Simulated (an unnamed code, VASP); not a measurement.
LaScN2: VASP beside the unnamed code

```
Sc N La
1.0
     3.52802    0.00000    0.00000
     0.00000    3.52802    0.00000
     0.00000    0.00000    4.95312
Sc N La
1 2 1
Direct
  0.00000 0.00000 0.00000
  0.00000 0.00000 0.50000
  0.50000 0.50000 0.00000
  0.50000 0.50000 0.50000
```

The cell was built by a generator and needn't be a form met in nature.

Alike in both runs: task single point; functional PBEsol; k mesh 6 × 6 × 4; occupations fermi-dirac, width 0.02 eV; no spin polarisation.

|  | VASP | unnamed code |
| --- | --- | --- |
| version | VASP 6.6.1 | unnamed code |
| potentials or method | VASP PAW PBE potentials, release 64 (Sc_sv, N, La) | plane waves, PAW |
| plane-wave cutoff (eV) | 520 | 420 |
| valence electrons in the cell | 32 | 32 |

|  | VASP | unnamed code | unnamed code less VASP |
| --- | --- | --- | --- |
| pressure (GPa) | -4.0 | -4.1 | -0.01 |
| largest component of the traceless stress (GPa) | 0.15 | 0.14 | -0.011 |

The functional is the same, so the differences come from potentials, cutoffs and numerics.

Caveats: the PAW data sets were made with another functional, which shifts forces and pressure a little (VASP). Spin-orbit coupling is left out, which matters for the levels of La.

How long it took:

|  | VASP | unnamed code |
| --- | --- | --- |
| wall time | not given | 0.9 s |
| run on | 1 core | 4 threads |
| processor | Intel Xeon Platinum 8488C (Sapphire Rapids) | Arm Neoverse V1 |
| launch command | `mpirun -np 1 vasp_std > vasp.out` | `dft run input.yaml --threads 4 --pin off --max-ram 3686MiB --backend cpu --events-out ev --progress --plain --runs-dir out` |

Each run was timed once on a shared host, so it is rough. A time includes anything else that the run computed. The unnamed code was a development build. These times show the scale of the cost.
